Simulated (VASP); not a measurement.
# GaN: band edges against strain on one scale

GaN, interface, 64 atoms in the cell. PBE, strained superlattice; PAW potentials Ga_d, N (PBE set).

Units of each material: 4; Strain of each half: 0.01.

## Input

INCAR.step1:
```
SYSTEM = GaN
ALGO = Normal
EDIFF = 1E-7
EDIFFG = -0.005
ENCUT = 600
IBRION = 2
ISIF = 3
ISMEAR = 0
KPAR = 4
LASPH = .TRUE.
LCHARG = .FALSE.
LREAL = .FALSE.
LWAVE = .FALSE.
NELM = 100
NSW = 30
PREC = Accurate
SIGMA = 0.05
```

INCAR.step2:
```
SYSTEM = GaN
ALGO = Normal
EDIFF = 1E-6
ENCUT = 500
ISMEAR = 0
KPAR = 4
LASPH = .TRUE.
LCHARG = .FALSE.
LREAL = .FALSE.
LVHAR = .TRUE.
LWAVE = .FALSE.
NELM = 100
PREC = Accurate
SIGMA = 0.05
```

INCAR.step4, as INCAR.step2 but for:
```
+ NCORE = 1
```

KPOINTS.step1:
```
k-points
0
Gamma
  8 8 5
```

KPOINTS.step2:
```
k-points
0
Gamma
  5 7 4
```

KPOINTS.step4:
```
k-points
0
Gamma
  5 7 1
```

POSCAR.step1:
```
GaN
1.0
    3.1800000000      0.0000000000      0.0000000000
   -1.5900000000      2.7539607800      0.0000000000
    0.0000000000      0.0000000000      5.1660000000
Ga N
2 2
Direct
    0.6666666700      0.3333333300      0.5000000000
    0.3333333300      0.6666666700      0.0000000000
    0.6666666700      0.3333333300      0.8750000000
    0.3333333300      0.6666666700      0.3750000000
```

POSCAR.step2:
```
GaN
1.0
    5.2433446425      0.0000000000      0.0000000000
    0.0000000000      3.2180597470      0.0000000000
    0.0000000000      0.0000000000      5.5181045454
Ga N
4 4
Direct
    0.4991514670      0.5000000050      0.1666666650
    0.9991514670      0.0000000000      0.3333333350
    0.4991514670      0.0000000050      0.6666666650
    0.9991514670      0.4999999950      0.8333333350
    0.8758485330      0.5000000050      0.1666666650
    0.3758485330      0.0000000000      0.3333333350
    0.8758485330      0.0000000050      0.6666666650
    0.3758485330      0.4999999950      0.8333333350
```

POSCAR.step3:
```
GaN
1.0
    5.2433446425      0.0000000000      0.0000000000
    0.0000000000      3.2180597470      0.0000000000
    0.0000000000      0.0000000000      5.6295814049
Ga N
4 4
Direct
    0.4991514670      0.5000000050      0.1666666650
    0.9991514670      0.0000000000      0.3333333350
    0.4991514670      0.0000000050      0.6666666650
    0.9991514670      0.4999999950      0.8333333350
    0.8758485330      0.5000000050      0.1666666650
    0.3758485330      0.0000000000      0.3333333350
    0.8758485330      0.0000000050      0.6666666650
    0.3758485330      0.4999999950      0.8333333350
```

POSCAR.step4:
```
GaN
1.0
    5.2433446425      0.0000000000      0.0000000000
    0.0000000000      3.2180597470      0.0000000000
    0.0000000000      0.0000000000     44.5907438012
Ga N
32 32
Direct
    0.4991514670      0.5000000050      0.0206250000
    0.9991514670      0.0000000000      0.0412500000
    0.4991514670      0.0000000050      0.0825000000
    0.9991514670      0.4999999950      0.1031250000
    0.4991514670      0.5000000050      0.1443750000
    0.9991514670      0.0000000000      0.1650000000
    0.4991514670      0.0000000050      0.2062500000
    0.9991514670      0.4999999950      0.2268750000
    0.4991514670      0.5000000050      0.2681250000
    0.9991514670      0.0000000000      0.2887500000
    0.4991514670      0.0000000050      0.3300000000
    0.9991514670      0.4999999950      0.3506250000
    0.4991514670      0.5000000050      0.3918750000
    0.9991514670      0.0000000000      0.4125000000
    0.4991514670      0.0000000050      0.4537500000
    0.9991514670      0.4999999950      0.4743750000
    0.4991514670      0.5000000050      0.5160416660
    0.9991514670      0.0000000000      0.5370833340
    0.4991514670      0.0000000050      0.5791666660
    0.9991514670      0.4999999950      0.6002083340
    0.4991514670      0.5000000050      0.6422916660
    0.9991514670      0.0000000000      0.6633333340
    0.4991514670      0.0000000050      0.7054166660
    0.9991514670      0.4999999950      0.7264583340
    0.4991514670      0.5000000050      0.7685416660
    0.9991514670      0.0000000000      0.7895833340
    0.4991514670      0.0000000050      0.8316666660
    0.9991514670      0.4999999950      0.8527083340
    0.4991514670      0.5000000050      0.8947916660
    0.9991514670      0.0000000000      0.9158333340
    0.4991514670      0.0000000050      0.9579166660
    0.9991514670      0.4999999950      0.9789583340
    0.8758485330      0.5000000050      0.0206250000
    0.3758485330      0.0000000000      0.0412500000
    0.8758485330      0.0000000050      0.0825000000
    0.3758485330      0.4999999950      0.1031250000
    0.8758485330      0.5000000050      0.1443750000
    0.3758485330      0.0000000000      0.1650000000
    0.8758485330      0.0000000050      0.2062500000
    0.3758485330      0.4999999950      0.2268750000
    0.8758485330      0.5000000050      0.2681250000
    0.3758485330      0.0000000000      0.2887500000
    0.8758485330      0.0000000050      0.3300000000
    0.3758485330      0.4999999950      0.3506250000
    0.8758485330      0.5000000050      0.3918750000
    0.3758485330      0.0000000000      0.4125000000
    0.8758485330      0.0000000050      0.4537500000
    0.3758485330      0.4999999950      0.4743750000
    0.8758485330      0.5000000050      0.5160416660
    0.3758485330      0.0000000000      0.5370833340
    0.8758485330      0.0000000050      0.5791666660
    0.3758485330      0.4999999950      0.6002083340
    0.8758485330      0.5000000050      0.6422916660
    0.3758485330      0.0000000000      0.6633333340
    0.8758485330      0.0000000050      0.7054166660
    0.3758485330      0.4999999950      0.7264583340
    0.8758485330      0.5000000050      0.7685416660
    0.3758485330      0.0000000000      0.7895833340
    0.8758485330      0.0000000050      0.8316666660
    0.3758485330      0.4999999950      0.8527083340
    0.8758485330      0.5000000050      0.8947916660
    0.3758485330      0.0000000000      0.9158333340
    0.8758485330      0.0000000050      0.9579166660
    0.3758485330      0.4999999950      0.9789583340
```

Commands (each step's output is kept before the next begins):
```
cat potpaw_PBE.64/Ga_d/POTCAR potpaw_PBE.64/N/POTCAR > POTCAR
cp INCAR.step1 INCAR
cp KPOINTS.step1 KPOINTS
cp POSCAR.step1 POSCAR
mpirun -np 4 vasp_std > vasp.out
rm WAVECAR CHG
cp INCAR.step2 INCAR
cp KPOINTS.step2 KPOINTS
cp POSCAR.step2 POSCAR
mpirun -np 4 vasp_std > vasp.out
rm WAVECAR CHG
cp POSCAR.step3 POSCAR
mpirun -np 4 vasp_std > vasp.out
rm WAVECAR CHG
cp INCAR.step4 INCAR
cp KPOINTS.step4 KPOINTS
cp POSCAR.step4 POSCAR
mpirun -np 4 vasp_std > vasp.out
```

## Result

- Valence top per relative strain along the stack (eV): 1.58
- Conduction bottom per relative strain (eV): -3.95
- Valence top by core potentials (eV): 1.58

Limits: the edges are the highest filled and the lowest empty level on the mesh run, without spin-orbit coupling; the atoms keep their relative places in the strained layers; where strain splits an edge, another branch can lead in the pressed half than in the stretched one.

VASP 6.6.1 took 3830 s on 4 cores (Intel Xeon Platinum 8259CL @ 2.50GHz (Skylake/Cascade Lake)), a shared host.
